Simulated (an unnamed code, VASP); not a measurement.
# SiTe2 in two plane-wave programs

Wanted: the spread between two codes on one cell, functional and k mesh. The cell is taken from a series of runs on this material, whose earlier steps may have relaxed, scaled, displaced or heated it; both programs get it as it stands.

Calculated with the unnamed code; plane waves, with VASP 6.6.1 beside it; PBE.

**1. The structure**

The cell holds 3 atoms: 1 Si and 2 Te. Cell: a = 3.578 Å, b = 3.686 Å, c = 31.000 Å, α = 90.0°, β = 90.0°, γ = 119.0°. Vacuum lies along c.

Coordinates:

```xyz
3
Lattice="3.5780 0.0000 0.0000 -1.7890 3.2226 0.0000 0.0000 0.0000 31.0000" Properties=species:S:1:pos:R:3
Si    0.0000    2.1803   10.0000
Te    1.7890    1.0583   11.8865
Te    1.7890    1.0583    8.1135
```

**2. VASP: zone-centre phonons, PBE**

Second derivatives magnify differences that forces hide, and they need a tight electronic threshold.

Lines of VASP's logs that name or quote its potential files are left out.

Contents of INCAR:

```
SYSTEM = SiTe2
PREC = Accurate
ENCUT = 500
EDIFF = 1E-08
NELM = 120
ISMEAR = 1
SIGMA = 0.2
LREAL = .FALSE.
ALGO = Normal
GGA = PE
NBANDS = 14
LORBIT = 11
LWAVE = .FALSE.
LCHARG = .FALSE.
ISIF = 2
IBRION = 8
LASPH = .TRUE.
GGA_COMPAT = .FALSE.
NELMDL = -8
KPAR = 2
```

Contents of POSCAR:

```
SiTe2
1.0
    3.5780412400      0.0000000000      0.0000000000
   -1.7890206200      3.2226215940      0.0000000000
    0.0000000000      0.0000000000     31.0000000000
Si Te
1 2
Direct
    0.3382794928      0.6765589855      0.3225806452
    0.6641935870      0.3283871738      0.3834359424
    0.6641935870      0.3283871738      0.2617253480
```

Contents of KPOINTS:

```
Automatic mesh
0
Gamma
15 15 1
0 0 0
```

The projector-augmented-wave data sets are Si and Te (PBE family, release 64).

The run is started by

```console
mpirun -np 2 vasp_std
```

Numbers of over 12 decimals in the logs are rounded to 6 here.

Log:

```text
[banner, memory and clock lines left out]
running    2 mpi-ranks, on    1 nodes
 distrk:  each k-point on    1 cores,    2 groups
 distr:  one band on    1 cores,    1 groups

 POSCAR found type information on POSCAR SiTe
 POSCAR found :  2 types and       3 ions
 LDA part: xc-table for (Slater+PW92), standard interpolation
 POSCAR, INCAR and KPOINTS ok, starting setup
 FFT: planning ... GRIDC
 FFT: planning ... GRID_SOFT
 FFT: planning ... GRID
 WAVECAR not read
 entering main loop
       N       E                     dE             d eps       ncg     rms          rms(c)
DAV:   1     0.101750066612E+03    0.10175E+03   -0.42744E+03  1792   0.735E+02
DAV:   2    -0.107878282544E+01   -0.10283E+03   -0.95329E+02  3046   0.122E+02
DAV:   3    -0.106068151164E+02   -0.95280E+01   -0.93690E+01  2390   0.461E+01
DAV:   4    -0.108663571576E+02   -0.25954E+00   -0.25881E+00  2374   0.957E+00
DAV:   5    -0.108758572347E+02   -0.95001E-02   -0.94985E-02  2802   0.195E+00
DAV:   6    -0.108759545207E+02   -0.97286E-04   -0.97284E-04  2512   0.175E-01
DAV:   7    -0.108759586600E+02   -0.41394E-05   -0.41392E-05  2842   0.333E-02
DAV:   8    -0.108759587327E+02   -0.72661E-07   -0.73157E-07  2598   0.341E-03    0.802E+00
DAV:   9    -0.108119087495E+02    0.64050E-01   -0.75246E-02  2248   0.199E+00    0.446E+00
DAV:  10    -0.108013676093E+02    0.10541E-01   -0.43651E-02  2428   0.121E+00    0.571E-01
DAV:  11    -0.108012467961E+02    0.12081E-03   -0.36465E-03  2420   0.377E-01    0.296E-01
DAV:  12    -0.108010358081E+02    0.21099E-03   -0.47636E-04  2666   0.130E-01    0.105E-01
DAV:  13    -0.108009401661E+02    0.95642E-04   -0.12042E-04  2440   0.597E-02    0.235E-02
DAV:  14    -0.108009562661E+02   -0.16100E-04   -0.19963E-05  2414   0.229E-02    0.182E-02
[...]
DAV:  21    -0.108012142197E+02   -0.42974E-05   -0.83546E-08  2202   0.880E-04    0.173E-04
DAV:  22    -0.108012155930E+02   -0.13733E-05   -0.12673E-08  2260   0.327E-04    0.163E-04
DAV:  23    -0.108012167923E+02   -0.11994E-05   -0.15844E-08  2130   0.330E-04    0.717E-05
DAV:  24    -0.108012172910E+02   -0.49870E-06   -0.32418E-09  1822   0.171E-04    0.341E-05
DAV:  25    -0.108012175636E+02   -0.27253E-06   -0.14999E-09  1598   0.125E-04    0.424E-05
DAV:  26    -0.108012176000E+02   -0.36429E-07    0.45955E-10  1730   0.441E-05    0.271E-05
DAV:  27    -0.108012176251E+02   -0.25143E-07    0.52196E-10  1410   0.328E-05    0.524E-06
DAV:  28    -0.108012176278E+02   -0.26786E-08    0.62790E-10  1580   0.133E-05
   1 F= -.10801218E+02 E0= -.10802674E+02  d E =0.436970E-02
 Linear response reoptimize wavefunctions to high precision
DAV:   1    -0.108012176285E+02   -0.67780E-09    0.63110E-10  1570   0.665E-06
DAV:   2    -0.108012176284E+02    0.40018E-10    0.63145E-10  1514   0.308E-06
 Linear response DOF=           6
 Linear response progress:
  Degree of freedom:   1/  6
       N       E                     dE             d eps       ncg     rms          rms(c)
RMM:   1    -0.160759375322E-01   -0.16076E-01    0.44927E-03  7304   0.718E-01
RMM:   2    -0.145549814865E-01    0.15210E-02   -0.98772E-04  4977   0.173E-01    0.606E-02
RMM:   3    -0.145345818984E-01    0.20400E-04   -0.42688E-05  4997   0.406E-02    0.347E-02
RMM:   4    -0.145278595100E-01    0.67224E-05   -0.13869E-05  5105   0.237E-02    0.421E-03
RMM:   5    -0.145203164028E-01    0.75431E-05   -0.79330E-07  5405   0.605E-03    0.165E-03
RMM:   6    -0.145157210524E-01    0.45954E-05   -0.73386E-08  5467   0.150E-03    0.492E-04
RMM:   7    -0.145158675298E-01   -0.14648E-06   -0.62210E-09  5528   0.532E-04    0.123E-04
RMM:   8    -0.145163684530E-01   -0.50092E-06    0.37147E-09  5620   0.176E-04    0.289E-05
RMM:   9    -0.145162452435E-01    0.12321E-06    0.11112E-09  5670   0.667E-05    0.113E-05
RMM:  10    -0.145162128969E-01    0.32347E-07   -0.49875E-10  5824   0.240E-05    0.242E-06
RMM:  11    -0.145162159685E-01   -0.30716E-08   -0.23951E-09  5504   0.149E-05    0.507E-07
 first order change of Fermi-energy  -0.22639E-03
 force on displaced ion       1 direction 1 :  -2.048   0.002   0.000
 Linear response progress:
  Degree of freedom:   2/  6
       N       E                     dE             d eps       ncg     rms          rms(c)
RMM:   1    -0.168167813544E-01   -0.16817E-01    0.58160E-03  4162   0.741E-01
RMM:   2    -0.150480556848E-01    0.17687E-02   -0.11236E-03  2862   0.184E-01    0.664E-02
RMM:   3    -0.150341986630E-01    0.13857E-04   -0.48727E-05  2855   0.430E-02    0.381E-02
RMM:   4    -0.150350117100E-01   -0.81305E-06   -0.13818E-05  2951   0.237E-02    0.455E-03
RMM:   5    -0.150306476680E-01    0.43640E-05   -0.81437E-07  3097   0.596E-03    0.177E-03
RMM:   6    -0.150262115858E-01    0.44361E-05   -0.86177E-08  3066   0.160E-03    0.541E-04
RMM:   7    -0.150263016610E-01   -0.90075E-07   -0.12642E-08  3119   0.612E-04    0.144E-04
RMM:   8    -0.150268353567E-01   -0.53370E-06   -0.38702E-09  3142   0.201E-04    0.368E-05
RMM:   9    -0.150267461305E-01    0.89226E-07   -0.33749E-09  3221   0.708E-05    0.157E-05
RMM:  10    -0.150266826782E-01    0.63452E-07   -0.37134E-09  3278   0.293E-05    0.456E-06
RMM:  11    -0.150266888827E-01   -0.62045E-08   -0.26138E-09  3324   0.161E-05    0.271E-06
 first order change of Fermi-energy   0.12239E+00
 force on displaced ion       1 direction 2 :   0.000  -2.186   0.000
 Linear response progress:
  Degree of freedom:   3/  6
       N       E                     dE             d eps       ncg     rms          rms(c)
RMM:   1    -0.339946361181E-01   -0.33995E-01    0.44909E-02  4517   0.921E-01
RMM:   2    -0.314647224059E-01    0.25299E-02   -0.21694E-03  2908   0.274E-01    0.153E-01
RMM:   3    -0.314850818112E-01   -0.20359E-04   -0.14246E-04  2912   0.718E-02    0.745E-02
RMM:   4    -0.315227345093E-01   -0.37653E-04   -0.29467E-05  3141   0.290E-02    0.219E-02
RMM:   5    -0.315155724306E-01    0.71621E-05   -0.95492E-06  3051   0.128E-02    0.101E-02
RMM:   6    -0.315244593724E-01   -0.88869E-05   -0.99990E-07  3125   0.710E-03    0.435E-03
RMM:   7    -0.315224574963E-01    0.20019E-05   -0.21256E-07  3195   0.201E-03    0.543E-04
RMM:   8    -0.315240681277E-01   -0.16106E-05   -0.37309E-08  3236   0.916E-04    0.230E-04
RMM:   9    -0.315243106706E-01   -0.24254E-06    0.52176E-09  3288   0.407E-04    0.152E-04
RMM:  10    -0.315238117292E-01    0.49894E-06   -0.27646E-08  3146   0.528E-04    0.727E-05
RMM:  11    -0.315238831166E-01   -0.71387E-07   -0.23465E-09  3370   0.257E-04    0.442E-05
RMM:  12    -0.315238751708E-01    0.79458E-08   -0.18329E-08  3300   0.239E-04    0.286E-05
 first order change of Fermi-energy  -0.51682E-04
 force on displaced ion       1 direction 3 :  -0.000   0.000  -1.665
 Linear response progress:
  Degree of freedom:   4/  6
       N       E                     dE             d eps       ncg     rms          rms(c)
RMM:   1    -0.378710712809E-01   -0.37871E-01    0.28118E-02  7416   0.964E-01
RMM:   2    -0.375440119950E-01    0.32706E-03   -0.16125E-03  5098   0.254E-01    0.442E-02
RMM:   3    -0.375658718769E-01   -0.21860E-04   -0.93703E-05  5112   0.581E-02    0.331E-02
RMM:   4    -0.375641982797E-01    0.16736E-05   -0.84100E-06  5423   0.186E-02    0.194E-02
RMM:   5    -0.375652221459E-01   -0.10239E-05   -0.30652E-06  5227   0.116E-02    0.208E-03
RMM:   6    -0.375602765580E-01    0.49456E-05   -0.48014E-07  5627   0.294E-03    0.107E-03
RMM:   7    -0.375578316808E-01    0.24449E-05    0.27833E-07  5516   0.911E-04    0.592E-04
RMM:   8    -0.375556229453E-01    0.22087E-05    0.68244E-08  5580   0.491E-04    0.163E-04
RMM:   9    -0.375559850161E-01   -0.36207E-06    0.64732E-08  5735   0.150E-04    0.653E-05
RMM:  10    -0.375561183025E-01   -0.13329E-06    0.39191E-08  5761   0.574E-05    0.191E-05
RMM:  11    -0.375561342961E-01   -0.15994E-07    0.25238E-08  5717   0.242E-05    0.244E-06
RMM:  12    -0.375561364267E-01   -0.21306E-08    0.10250E-09  5913   0.106E-05    0.912E-07
 first order change of Fermi-energy  -0.89041E-04
 force on displaced ion       2 direction 1 :  -0.889  -0.003   0.006
 Linear response progress:
  Degree of freedom:   5/  6
       N       E                     dE             d eps       ncg     rms          rms(c)
RMM:   1    -0.391407923696E-01   -0.39141E-01    0.32171E-02  4248   0.988E-01
RMM:   2    -0.388312582874E-01    0.30953E-03   -0.17232E-03  2895   0.260E-01    0.476E-02
RMM:   3    -0.388592777315E-01   -0.28019E-04   -0.98853E-05  2886   0.603E-02    0.361E-02
RMM:   4    -0.388659298799E-01   -0.66521E-05   -0.95329E-06  3061   0.199E-02    0.204E-02
RMM:   5    -0.388809872741E-01   -0.15057E-04   -0.30829E-06  3059   0.119E-02    0.417E-03
RMM:   6    -0.388791763678E-01    0.18109E-05   -0.86911E-07  3079   0.373E-03    0.192E-03
RMM:   7    -0.388764581292E-01    0.27182E-05   -0.32200E-08  3107   0.138E-03    0.576E-04
RMM:   8    -0.388750800394E-01    0.13781E-05   -0.66630E-09  3215   0.492E-04    0.111E-04
RMM:   9    -0.388753461248E-01   -0.26609E-06   -0.26930E-08  3262   0.150E-04    0.626E-05
RMM:  10    -0.388755082385E-01   -0.16211E-06   -0.28361E-08  3213   0.696E-05    0.160E-05
RMM:  11    -0.388755381882E-01   -0.29950E-07   -0.91255E-09  3300   0.332E-05    0.408E-06
RMM:  12    -0.388755338623E-01    0.43260E-08   -0.81225E-09  3321   0.198E-05    0.244E-06
 first order change of Fermi-energy  -0.61295E-01
 force on displaced ion       2 direction 2 :  -0.000  -1.013  -0.199
 Linear response progress:
  Degree of freedom:   6/  6
       N       E                     dE             d eps       ncg     rms          rms(c)
RMM:   1    -0.824086443577E-01   -0.82409E-01    0.56182E-02  4154   0.107E+00
RMM:   2    -0.815911040802E-01    0.81754E-03   -0.26372E-03  2921   0.307E-01    0.846E-02
RMM:   3    -0.815630430995E-01    0.28061E-04   -0.19447E-04  2980   0.812E-02    0.632E-02
RMM:   4    -0.815411164904E-01    0.21927E-04   -0.47857E-05  3102   0.340E-02    0.286E-02
RMM:   5    -0.815303862569E-01    0.10730E-04   -0.17151E-05  3152   0.182E-02    0.121E-02
RMM:   6    -0.815274463258E-01    0.29399E-05   -0.32270E-06  3080   0.718E-03    0.855E-03
RMM:   7    -0.815318644339E-01   -0.44181E-05   -0.44908E-07  3162   0.343E-03    0.133E-03
RMM:   8    -0.815314917253E-01    0.37271E-06   -0.28014E-08  3169   0.983E-04    0.641E-04
RMM:   9    -0.815326594931E-01   -0.11678E-05   -0.47628E-08  3300   0.766E-04    0.328E-04
RMM:  10    -0.815332274207E-01   -0.56793E-06   -0.15224E-08  3345   0.258E-04    0.197E-04
RMM:  11    -0.815353163935E-01   -0.20890E-05   -0.73671E-08  3236   0.691E-04    0.159E-04
RMM:  12    -0.815353072944E-01    0.90990E-08   -0.80237E-09  3377   0.135E-04    0.121E-04
 first order change of Fermi-energy   0.40333E+00
 force on displaced ion       2 direction 3 :  -0.000  -0.203  -3.605
 Linear response finished
```

Parts of OUTCAR (step 2):

```text
ion  position               nearest neighbor table
   1  0.338  0.677  0.323-   2 2.82   3 2.82   2 2.83   3 2.83   2 2.83   3 2.83
   2  0.664  0.328  0.383-   1 2.82   1 2.83   1 2.83
   3  0.664  0.328  0.262-   1 2.82   1 2.83   1 2.83

  LATTYP: Found a base centered orthorhombic cell.
 ALAT       =     3.5780412400
 B/A-ratio  =     1.8013328399
 C/A-ratio  =     8.6639582723

 Subroutine GETGRP returns: Found  4 space group operations
 (whereof  2 operations were pure point group operations)

The static configuration has the point symmetry C_1h.
 The point group associated with its full space group is C_2v.

 Found     64 irreducible k-points:

   k-points           NKPTS =     64   k-points in BZ     NKDIM =     64   number of bands    NBANDS=     14

   dimension x,y,z NGX =    28 NGY =   28 NGZ =  240
   dimension x,y,z NGXF=    56 NGYF=   56 NGZF=  480

   ENCUT  =  500.0 eV  36.75 Ry    6.06 a.u.   6.52  6.72 56.52*2*pi/ulx,y,z

   NELECT =      16.0000    total number of electrons

 k-points in reciprocal lattice and weights: Automatic mesh
   0.00000000  0.00000000  0.00000000       0.004
   0.06666667  0.00000000  0.00000000       0.018
   0.13333333  0.00000000  0.00000000       0.018
   0.20000000  0.00000000  0.00000000       0.018
   0.26666667  0.00000000  0.00000000       0.018
   0.33333333  0.00000000  0.00000000       0.018
   0.40000000  0.00000000  0.00000000       0.018
   0.46666667  0.00000000  0.00000000       0.018
   0.00000000  0.06666667  0.00000000       0.009
[...]
0.00000000  0.46666667  0.00000000       0.009
   0.06666667  0.46666667  0.00000000       0.009

 average (electrostatic) potential at core
       1 -92.2939       2 -96.8020       3 -96.8020

  Total       -1.1028615     -1.1378429      0.0189731      0.0000000      0.0000000      0.0000000
  in kB       -4.9432801     -5.1000747      0.0850419      0.0000000      0.0000000      0.0000000
  external PRESSURE =      -3.3194376 kB  Pullay stress =       0.0000000 kB

  energy-cutoff  :      500.00
  volume of cell :      357.45
      direct lattice vectors                 reciprocal lattice vectors
     3.578041240  0.000000000  0.000000000     0.279482525  0.155153184  0.000000000
    -1.789020620  3.222621594  0.000000000     0.000000000  0.310306367  0.000000000
     0.000000000  0.000000000 31.000000000     0.000000000  0.000000000  0.032258065

 POSITION                                       TOTAL-FORCE (eV/Angst)
 -----------------------------------------------------------------------------------
      0.00000      2.18029     10.00000         0.000000     -0.001359      0.000000
      1.78902      1.05827     11.88651        -0.000000      0.000679      0.006330
      1.78902      1.05827      8.11349        -0.000000      0.000679     -0.006330
 -----------------------------------------------------------------------------------
    total drift:                               -0.000000     -0.000133     -0.000003

 Eigenvectors and eigenvalues of the dynamical matrix
 ----------------------------------------------------

   1 f  =    4.643621 THz    29.176732 2PiTHz  154.894526 cm-1    19.204465 meV
             X         Y         Z           dx          dy          dz
      0.000000  2.180294 10.000000     0.000000   -0.927214   -0.000000
      1.789021  1.058268 11.886514    -0.000000    0.217259    0.151446
      1.789021  1.058268  8.113486    -0.000000    0.217259   -0.151446

   2 f  =    4.447630 THz    27.945284 2PiTHz  148.356970 cm-1    18.393912 meV
             X         Y         Z           dx          dy          dz
      0.000000  2.180294 10.000000    -0.949217   -0.000000    0.000000
      1.789021  1.058268 11.886514     0.222471    0.000000    0.000000
      1.789021  1.058268  8.113486     0.222471    0.000000   -0.000000

   3 f  =    4.011731 THz    25.206448 2PiTHz  133.816933 cm-1    16.591178 meV
             X         Y         Z           dx          dy          dz
      0.000000  2.180294 10.000000     0.000000   -0.000000    0.948888
      1.789021  1.058268 11.886514    -0.000000   -0.019577   -0.222311
      1.789021  1.058268  8.113486    -0.000000    0.019577   -0.222311

   4 f  =    3.430885 THz    21.556886 2PiTHz  114.442004 cm-1    14.188994 meV
             X         Y         Z           dx          dy          dz
      0.000000  2.180294 10.000000     0.000000    0.203276   -0.000000
      1.789021  1.058268 11.886514    -0.000000   -0.047700    0.690698
      1.789021  1.058268  8.113486     0.000000   -0.047700   -0.690698

   5 f  =    1.334284 THz     8.383555 2PiTHz   44.506928 cm-1     5.518153 meV
             X         Y         Z           dx          dy          dz
      0.000000  2.180294 10.000000    -0.000000    0.000000   -0.026732
      1.789021  1.058268 11.886514     0.000000   -0.706835    0.005193
      1.789021  1.058268  8.113486    -0.000000    0.706835    0.005193

   6 f  =    1.203223 THz     7.560073 2PiTHz   40.135197 cm-1     4.976128 meV
             X         Y         Z           dx          dy          dz
      0.000000  2.180294 10.000000     0.000000   -0.000000    0.000000
      1.789021  1.058268 11.886514    -0.707107   -0.000000    0.000000
      1.789021  1.058268  8.113486     0.707107    0.000000    0.000000

   7 f/i=    0.001145 THz     0.007195 2PiTHz    0.038196 cm-1     0.004736 meV
             X         Y         Z           dx          dy          dz
      0.000000  2.180294 10.000000     0.314621    0.000000    0.000000
      1.789021  1.058268 11.886514     0.671198    0.000000    0.000000
      1.789021  1.058268  8.113486     0.671198    0.000000    0.000000

   8 f/i=    0.001514 THz     0.009514 2PiTHz    0.050507 cm-1     0.006262 meV
             X         Y         Z           dx          dy          dz
      0.000000  2.180294 10.000000     0.000000   -0.314568   -0.000000
      1.789021  1.058268 11.886514     0.000000   -0.671210   -0.000065
      1.789021  1.058268  8.113486     0.000000   -0.671210    0.000065

   9 f/i=    0.002431 THz     0.015274 2PiTHz    0.081088 cm-1     0.010054 meV
             X         Y         Z           dx          dy          dz
      0.000000  2.180294 10.000000     0.000000    0.000000   -0.314478
      1.789021  1.058268 11.886514     0.000000    0.001015   -0.671231
      1.789021  1.058268  8.113486     0.000000   -0.001015   -0.671231

 ELASTIC MODULI CONTR FROM IONIC RELAXATION (kBar)
 Direction    XX          YY          ZZ          XY          YZ          ZX
 --------------------------------------------------------------------------------
 XX         -61.6799     -4.2690    -75.9538     -0.0000     -0.0000     -0.0000
 YY          -4.2690    -16.7959    -47.8599     -0.0000      0.0000     -0.0000
 ZZ         -75.9538    -47.8599   -203.5295     -0.0000     -0.0000     -0.0000
 XY          -0.0000     -0.0000     -0.0000     -1.7302     -0.0000      0.0000
 YZ          -0.0000      0.0000     -0.0000     -0.0000     -1.4429      0.0000
 ZX          -0.0000     -0.0000     -0.0000      0.0000      0.0000    -57.8793
 --------------------------------------------------------------------------------
```

[end of part 1 of 2]

[Lines on the potential files, build, host, timing and source positions are cut from VASP's logs without a mark.]

[Logs are printed without paths, hosts, clocks, repeated set-up lines and the standing remarks that a program may print on its own settings, such as how far it seeks lower states.]

[Hosts, paths, dates, database ids (printed as entryN), source tags and the programs' standing remarks are cut or masked in the printed files.]

[VASP runs that did not converge can be left out without a line of their own.]
